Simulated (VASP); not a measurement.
Consider the following.

```xyz
2
Lattice="0.0000 3.3362 3.3362 3.3362 0.0000 3.3362 3.3362 3.3362 0.0000" Properties=species:S:1:pos:R:3 pbc="T T T"
La     0.0000     0.0000     0.0000
Si     1.6681     1.6681     1.6681
```

Level of theory: PBEsol GGA, VASP's PBE PAW potentials (set 64) (plane waves; VASP). Numerical set-up: 400 eV cut-off, 11×11×11 Γ-centred mesh, tetrahedra with Blöchl corrections, potentials La Si.

**Question.** Tabulate the total density of states (states/eV per cell) against energy (eV; zero at the valence-band maximum or, without a gap, the Fermi level).

**Answer.** 
```csv
E (eV),DOS (states/eV)
-9.96,0.00
-9.77,0.00
-9.49,0.00
-9.31,0.00
-9.03,0.00
-8.84,0.00
-8.56,0.00
-8.38,0.00
-8.10,0.00
-7.91,0.00
-7.73,0.00
-7.45,0.00
-7.26,0.00
-6.98,0.00
-6.80,0.00
-6.52,0.27
-6.33,0.58
-6.15,1.01
-5.87,3.31
-5.68,5.19
-5.40,0.00
-5.22,0.00
-4.94,0.00
-4.75,0.00
-4.47,0.00
-4.29,0.00
-4.10,0.00
-3.82,0.00
-3.64,0.00
-3.36,0.00
-3.17,0.00
-2.89,0.00
-2.71,0.00
-2.43,0.00
-2.24,0.00
-2.06,0.00
-1.78,0.07
-1.59,1.02
-1.31,2.23
-1.13,3.46
-0.85,0.79
-0.66,2.88
-0.38,4.37
-0.20,3.00
-0.01,2.36
0.27,1.79
0.45,1.42
0.73,0.00
0.92,0.00
1.20,2.20
1.38,1.63
1.57,1.63
1.85,2.07
2.03,1.94
```
The table stops at 2.03 eV because the run had only 11 bands, too few to give the full density of states higher up. Within 2 eV below the Fermi level the largest weight inside VASP's projection spheres is Si p, then La d.

The structure was generated: LaSi was put into the zinc blende type (F-43m), which need not be its known phase. It was relaxed first, which changed the volume by -25 %. The electron count is odd and the run is not spin-polarised, which forces a metal.
